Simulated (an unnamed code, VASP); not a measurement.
# AlAs in two plane-wave programs, part 2 of 2

One calculation is typed for both programs; each brings its own data sets. How far apart do they land? The cell is generated by rule, not measured, and may not be a known phase. Of the first pair: The structure shown is the start of the unnamed-code relaxation below; VASP solves that cell, so the two are compared at the walk's first step.

VASP 6.6.1 and the unnamed code.

So far: Set-up; the unnamed code: relaxation, PBEsol; VASP: single point, PBEsol, start cell, pair 1.

**3. VASP: single point, PBEsol, start cell, pair 1 (continued)**

Level of this step: PBEsol; plane waves and PAW (Al, As); invented cell (VASP).

Numbers of over 12 decimals in the logs are rounded to 6 here.

OUTCAR, selected parts (step 3):

```text
ion  position               nearest neighbor table
   1  0.000  0.000  0.000-   4 2.45   6 2.52   6 2.52   6 2.52
   2  0.333  0.667  0.333-   5 2.45   4 2.52   4 2.52   4 2.52
   3  0.667  0.333  0.667-   6 2.45   5 2.52   5 2.52   5 2.52
   4  0.000  0.000  0.250-   1 2.45   2 2.52   2 2.52   2 2.52
   5  0.333  0.667  0.583-   2 2.45   3 2.52   3 2.52   3 2.52
   6  0.667  0.333  0.917-   3 2.45   1 2.52   1 2.52   1 2.52

  LATTYP: Found a hexagonal cell.
 ALAT       =     4.1330000000
 C/A-ratio  =     2.3675993225

 Subroutine GETGRP returns: Found  6 space group operations
 (whereof  6 operations were pure point group operations)

The static configuration has the point symmetry C_3v.

 Found     24 irreducible k-points:

   k-points           NKPTS =     24   k-points in BZ     NKDIM =     24   number of bands    NBANDS=     18

   dimension x,y,z NGX =    28 NGY =   28 NGZ =   64
   dimension x,y,z NGXF=    56 NGYF=   56 NGZF=  128

   ENCUT  =  400.0 eV  29.40 Ry    5.42 a.u.   6.74  6.74 15.96*2*pi/ulx,y,z

   NELECT =      24.0000    total number of electrons

 k-points in reciprocal lattice and weights: Automatic mesh
   0.00000000  0.00000000  0.00000000       0.007
   0.16666667  0.00000000  0.00000000       0.042
   0.33333333  0.00000000  0.00000000       0.042
   0.50000000  0.00000000  0.00000000       0.021
   0.16666667  0.16666667  0.00000000       0.042
   0.33333333  0.16666667  0.00000000       0.083
   0.33333333  0.33333333  0.00000000       0.014
   0.00000000  0.00000000  0.25000000       0.014
   0.16666667  0.00000000  0.25000000       0.042
[...]
0.33333333  0.16666667  0.50000000       0.083
   0.33333333  0.33333333  0.50000000       0.014

 average (electrostatic) potential at core
       1 -76.5562       2 -76.5562       3 -76.5563       4 -49.9480       5 -49.9480
       6 -49.9480

 E-fermi :   4.0244

 k-point     1 :       0.0000    0.0000    0.0000
  band No.  band energies     occupation
    ...
      8       2.5526      2.00000
      9       2.5526      2.00000
     10       3.2609      2.00000
     11       3.2609      2.00000
     12       3.3527      2.00000
     13       4.7660      0.00000
     14       5.1605      0.00000
     15       5.1605      0.00000
     16       7.3070      0.00000
     17       7.3070      0.00000
    ...

 k-point     2 :       0.1667    0.0000    0.0000
  band No.  band energies     occupation
    ...
      8       1.6809      2.00000
      9       1.9600      2.00000
     10       2.5678      2.00000
     11       2.8924      2.00000
     12       3.0409      2.00000
     13       5.9794      0.00000
     14       6.0053      0.00000
     15       6.2953      0.00000
     16       7.5457      0.00000
     17       7.6804      0.00000
    ...

 k-point     3 :       0.3333    0.0000    0.0000
  band No.  band energies     occupation
    ...
      8       1.1657      2.00000
      9       1.3690      2.00000
     10       2.2270      2.00000
     11       2.2291      2.00000
     12       2.3394      2.00000
     13       5.1707      0.00000
     14       6.1693      0.00000
     15       6.2432      0.00000
     16       6.3555      0.00000
     17       7.9275      0.00000
    ...

  Total       -4.2291759     -4.2291759     -0.2138287      0.0000000      0.0000000     -0.0000000
  in kB      -46.8092062    -46.8092063     -2.3666913      0.0000000      0.0000000     -0.0000000
  external PRESSURE =     -31.9950346 kB  Pullay stress =       0.0000000 kB

  energy-cutoff  :      400.00
  volume of cell :      144.76
      direct lattice vectors                 reciprocal lattice vectors
     4.133000000  0.000000000  0.000000000     0.241954996  0.139692782  0.000000000
    -2.066500000  3.579283000  0.000000000     0.000000000  0.279385564  0.000000000
     0.000000000  0.000000000  9.785288000     0.000000000  0.000000000  0.102194233

 POSITION                                       TOTAL-FORCE (eV/Angst)
 -----------------------------------------------------------------------------------
      0.00000      0.00000      0.00000        -0.000000      0.000000     -0.275155
     -0.00000      2.38619      3.26176         0.000000      0.000000     -0.275155
      2.06650      1.19309      6.52352         0.000000      0.000000     -0.275155
      0.00000      0.00000      2.44632        -0.000000     -0.000000      0.275155
     -0.00000      2.38619      5.70809        -0.000000     -0.000000      0.275155
      2.06650      1.19309      8.96985         0.000000     -0.000000      0.275155
 -----------------------------------------------------------------------------------
    total drift:                               -0.000000     -0.000000      0.000187

  FREE ENERGIE OF THE ION-ELECTRON SYSTEM (eV)
  ---------------------------------------------------
  free  energy   TOTEN  =       -30.0580460378 eV

  energy  without entropy=      -30.0580460378  energy(sigma->0) =      -30.05804604

 total charge
# of ion       s       p       d       tot
------------------------------------------
    1        0.402   0.345   0.000   0.747
    2        0.402   0.345   0.000   0.747
    3        0.402   0.345   0.000   0.747
    4        1.200   1.635   0.022   2.857
    5        1.200   1.635   0.022   2.857
    6        1.200   1.635   0.022   2.857
--------------------------------------------------
tot          4.804   5.943   0.066  10.812

[... 3 further parts left out ...]
```

The run ends at a pressure of -3.20 GPa, with forces up to 0.28 eV/Å.

**4. Side by side**

Known differences besides the potentials themselves: fixed occupations in the unnamed code, narrow Gaussian smearing in VASP; the data sets hold 54 valence electrons in the unnamed code (on its default PAW (the set named soft_2) files) and 24 in VASP; the cutoff is 420 eV in the unnamed code and 400 eV in VASP; the unnamed code makes its cores anew for this functional, VASP keeps those of its PBE data sets. Total energies have different zeros and are not compared.

Forces (eV/Å; atoms numbered as in POSCAR):

```csv
atom,"unnamed code x, y, z","VASP x, y, z"
Al1,"0.000, 0.000, -0.269","0.000, 0.000, -0.275"
Al2,"0.000, 0.000, -0.269","0.000, 0.000, -0.275"
Al3,"0.000, 0.000, -0.269","0.000, 0.000, -0.275"
As4,"0.000, 0.000, 0.269","0.000, 0.000, 0.275"
As5,"0.000, 0.000, 0.269","0.000, 0.000, 0.275"
As6,"0.000, 0.000, 0.269","0.000, 0.000, 0.275"
```

The forces differ by 3.7 meV/Å r.m.s., which is 2.3 % of the r.m.s. force of 0.159 eV/Å (both taken over all components).

**5. The unnamed code: relaxation, PBEsol**

This run makes the geometry at which the two programs are then compared. The cell compared in this pair holds 143.08 Å³, against 144.76 Å³ for the pair before.

The structure compared here is the end of the unnamed-code relaxation.

This is the run of step 2 again, met here at its other cell.

**6. VASP: single point, PBEsol, cell relaxed in part, pair 2**

The same cell, functional and mesh now go to VASP, with its own data sets.

The input, INCAR:

```
SYSTEM = AlAs
PREC = Accurate
ENCUT = 500
EDIFF = 1E-06
NELM = 120
ISMEAR = 0
SIGMA = 0.01
LREAL = .FALSE.
ALGO = Normal
GGA = PS
NBANDS = 18
LORBIT = 11
LWAVE = .FALSE.
LCHARG = .FALSE.
ISIF = 2
LASPH = .TRUE.
GGA_COMPAT = .FALSE.
EFERMI = MIDGAP
KPAR = 2
```

The input, POSCAR:

```
AlAs
1.0
    4.1330000000      0.0000000000      0.0000000000
   -2.0665000000      3.5792829938      0.0000000000
    0.0000000000      0.0000000000      9.6723534078
Al As
3 3
Direct
    0.0000000000      0.0000000000      0.9977989437
    0.3333333333      0.6666666667      0.3311322770
    0.6666666667      0.3333333333      0.6644656104
    0.0000000000      0.0000000000      0.2522010563
    0.3333333333      0.6666666667      0.5855343896
    0.6666666667      0.3333333333      0.9188677230
```

The input, KPOINTS:

```
Automatic mesh
0
Gamma
6 6 4
0 0 0
```

PAW data sets: Al and As (PBE family, release 64).

The run is started by

```
mpirun -np 2 vasp_std
```

Log:

```text
[banner, memory and clock lines left out]
running    2 mpi-ranks, on    1 nodes
[...]
[... a notice as in an earlier step ...]

 LDA part: xc-table for (Slater+PW92), standard interpolation
 POSCAR, INCAR and KPOINTS ok, starting setup
[...]
entering main loop
       N       E                     dE             d eps       ncg     rms          rms(c)
DAV:   1     0.674489629487E+02    0.67449E+02   -0.86023E+03   864   0.102E+03
DAV:   2    -0.251207372630E+02   -0.92570E+02   -0.89153E+02  1158   0.150E+02
DAV:   3    -0.307936899542E+02   -0.56730E+01   -0.56599E+01  1110   0.391E+01
DAV:   4    -0.308609684592E+02   -0.67279E-01   -0.67253E-01  1138   0.490E+00
[...]
DAV:  10    -0.300776980226E+02   -0.12410E-03   -0.19207E-04  1054   0.779E-02    0.130E-02
DAV:  11    -0.300776977258E+02    0.29685E-06   -0.18482E-05  1124   0.215E-02    0.794E-03
DAV:  12    -0.300776970167E+02    0.70902E-06   -0.44498E-06  1020   0.979E-03
   1 F= -.30077697E+02 E0= -.30077697E+02  d E =0.000000E+00
```

Parts of OUTCAR (step 6):

```text
  Total       -3.6021801     -3.6021801      0.2278153      0.0000000      0.0000000      0.0000000
  in kB      -40.3350318    -40.3350318      2.5509376      0.0000000      0.0000000      0.0000000
  external PRESSURE =     -26.0397087 kB  Pullay stress =       0.0000000 kB

 POSITION                                       TOTAL-FORCE (eV/Angst)
 -----------------------------------------------------------------------------------
      0.00000      0.00000      9.65106         0.000000      0.000000     -0.007667
     -0.00000      2.38619      3.20283         0.000000     -0.000000     -0.007667
      2.06650      1.19309      6.42695        -0.000000      0.000000     -0.007667
      0.00000      0.00000      2.43938        -0.000000     -0.000000      0.007667
     -0.00000      2.38619      5.66350        -0.000000      0.000000      0.007667
      2.06650      1.19309      8.88761         0.000000     -0.000000      0.007667
 -----------------------------------------------------------------------------------
    total drift:                               -0.000000      0.000000     -0.000011

  FREE ENERGIE OF THE ION-ELECTRON SYSTEM (eV)
  ---------------------------------------------------
  free  energy   TOTEN  =       -30.0776970167 eV

  energy  without entropy=      -30.0776970167  energy(sigma->0) =      -30.07769702

[... 1 part as in an earlier step ...]

[... 2 further parts left out ...]
[key lines of the parts left out:]
E-fermi :   4.1679
```

The run ends at a pressure of -2.60 GPa, with forces up to 0.0077 eV/Å.

**7. Side by side**

What differs besides the data sets and the points named for the pairs above, as far as they apply: the data sets hold 54 valence electrons in the unnamed code (on its default PAW (the set named soft_2) files) and 24 in VASP; the cutoff is 420 eV in the unnamed code and 500 eV in VASP; the unnamed code's pressure holds a Pulay correction, VASP's none. Total energies have different zeros and are not compared.

The two programs side by side:

```
              quantity  unnamed  VASP  difference
        pressure (GPa)   -2.83  -2.60       -0.23
gap on the k mesh (eV)   1.146  1.135      +0.011
```

The largest component of a force difference here is 5 meV/Å. A gap on the mesh is an upper bound, since the band edges may lie between its points.

**8. Outcome**

* r.m.s. force difference (single point, PBEsol, start cell, pair 1): 3.7 meV/Å
* difference in gap on the k mesh (single point, PBEsol, cell relaxed in part, pair 2): 0.011 eV

The r.m.s. force difference is 3.7 meV/Å (single point, PBEsol, start cell, pair 1), within the 12 meV/Å picked in this series as the mark of a large difference. The data sets hold unlike numbers of valence electrons (54 in the unnamed code and 24 in VASP), so part of the differences may come from the potentials. Such differences can come from data sets, numerical settings and the points named under the comparisons, not from the functional's error against experiment.

[Lines on the potential files, build, host, timing and source positions are cut from VASP's logs without a mark.]

[Logs are printed without paths, hosts, clocks, repeated set-up lines and the standing remarks that a program may print on its own settings, such as how far it seeks lower states.]

[Hosts, paths, dates, database ids (printed as entryN), source tags and the programs' standing remarks are cut or masked in the printed files.]

[VASP runs that did not converge can be left out without a line of their own.]
